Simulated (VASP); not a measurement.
Level of theory: PBE GGA, VASP's PBE PAW potentials (set 64) (plane waves; VASP).

Input for VASP

### POSCAR
```
SnO
1
    3.4611907538     0.0000000000     0.0000000000
   -1.7305953769     2.9974789600     0.0000000000
    0.0000000000     0.0000000000     6.4572257980
Sn O
2 2
Direct
  0.0000000000   0.0000000000   0.0000000000
  0.0000000000   0.0000000000   0.5000000000
  0.3333330000   0.6666670000   0.2500000000
  0.6666670000   0.3333330000   0.7500000000
```

**INCAR**
```
! general
SYSTEM  = SnO
PREC    = Accurate
ENCUT   = 520
LREAL   = .FALSE.
LASPH   = .TRUE.
ICHARG  = 11

! electronic loop
EDIFF   = 1E-7
NELM    = 100
ALGO    = Normal
LMAXMIX = 4

! smearing
ISMEAR  = 0
SIGMA   = 0.05

! functional
GGA     = PE

! output
LWAVE   = .FALSE.
LCHARG  = .FALSE.
LORBIT  = 11
```

File KPOINTS:
```
k-points along high-symmetry lines
10
Line-mode
Reciprocal
  0.000000   0.000000   0.000000 ! GAMMA
  0.500000  -0.000000   0.000000 ! M

  0.500000  -0.000000   0.000000 ! M
  0.333333   0.333333   0.000000 ! K

  0.333333   0.333333   0.000000 ! K
  0.000000   0.000000   0.000000 ! GAMMA

  0.000000   0.000000   0.000000 ! GAMMA
  0.000000   0.000000   0.500000 ! A

  0.000000   0.000000   0.500000 ! A
  0.500000  -0.000000   0.500000 ! L

  0.500000  -0.000000   0.500000 ! L
  0.333333   0.333333   0.500000 ! H

  0.333333   0.333333   0.500000 ! H
  0.000000   0.000000   0.500000 ! A

  0.500000  -0.000000   0.500000 ! L
  0.500000  -0.000000   0.000000 ! M

  0.333333   0.333333   0.500000 ! H
  0.333333   0.333333   0.000000 ! K
```

POTCAR, in this order: Sn_d O (PBE.64 set). Program: vasp_std. Read from the step before: CHGCAR.

Output of the run:

### OSZICAR
```
       N       E                     dE             d eps       ncg     rms          rms(c)
DAV:   1     0.396179153143E+03    0.39618E+03   -0.20788E+04  4424   0.259E+03
DAV:   2     0.337099672788E+02   -0.36247E+03   -0.35726E+03  4616   0.596E+02
DAV:   3    -0.182765646262E+02   -0.51987E+02   -0.50488E+02  5200   0.188E+02
DAV:   4    -0.205432411026E+02   -0.22667E+01   -0.22347E+01  5016   0.419E+01
DAV:   5    -0.206152809910E+02   -0.72040E-01   -0.71996E-01  6256   0.736E+00
DAV:   6    -0.206167410655E+02   -0.14601E-02   -0.14600E-02  5488   0.832E-01
DAV:   7    -0.206167824153E+02   -0.41350E-04   -0.41351E-04  6448   0.134E-01
DAV:   8    -0.206167828490E+02   -0.43372E-06   -0.43276E-06  5560   0.154E-02
DAV:   9    -0.206167828573E+02   -0.82564E-08   -0.79788E-08  4024   0.247E-03
   1 F= -.20616783E+02 E0= -.20616076E+02  d E =-.141356E-02
```

File OUTCAR:
```
 val. band max:        7.6380497289   @ k =   0.2963   0.2963   0.0000

 cond. band min:       7.6565621486   @ k =   0.1111   0.0000   0.0000



 k-point     1 :       0.0000    0.0000    0.0000
  band No.  band energies     occupation
      1     -14.2980      2.00000
      2     -14.1821      2.00000
      3     -14.1821      2.00000
      4     -14.1697      2.00000
      5     -14.1697      2.00000
      6     -14.1213      2.00000
      7     -14.1213      2.00000
      8     -14.0981      2.00000
      9     -14.0514      2.00000
     10     -14.0514      2.00000
     11     -10.9441      2.00000
     12     -10.4511      2.00000
     13      -1.5605      2.00000
     14       0.4301      2.00000
     15       3.8103      2.00000
     16       4.6385      2.00000
     17       4.6385      2.00000
     18       4.8446      2.00000
     19       4.8446      2.00000
     20       6.9439      2.00000
     21       8.0822      0.00000
     22      13.4377      0.00000
     23      13.4377      0.00000
     24      14.5938      0.00000

 k-point     2 :       0.0556    0.0000    0.0000
  band No.  band energies     occupation
      1     -14.2963      2.00000
      2     -14.1834      2.00000
      3     -14.1787      2.00000
      4     -14.1703      2.00000
      5     -14.1666      2.00000
      6     -14.1271      2.00000
      7     -14.1219      2.00000
      8     -14.0959      2.00000
      9     -14.0530      2.00000
     10     -14.0517      2.00000
     11     -10.9278      2.00000
     12     -10.4340      2.00000
     13      -1.5125      2.00000
     14       0.3946      2.00000
     15       3.8256      2.00000
     16       4.5865      2.00000
     17       4.6000      2.00000
     18       4.7354      2.00000
     19       4.8472      2.00000
     20       7.1637      2.00000
     21       8.0304      0.00000
     22      13.0492      0.00000
     23      13.4443      0.00000
     24      14.3252      0.00000

...
```

This SnO is a metal at this level: band 21 is empty at Γ but filled at M. The band edges printed in OUTCAR are therefore only the highest filled and lowest empty levels on the path, and don't bound a gap.

The density is held fixed in this step, so its total energy and stress have no physical meaning. Unless said otherwise, spin-orbit coupling is left out, though it shifts the bands of the heavy elements here.

The structure was generated: SnO was put into the NiAs type type (P6_3/mmc), which need not be its known phase. It was relaxed first, which changed the volume by +60 %.
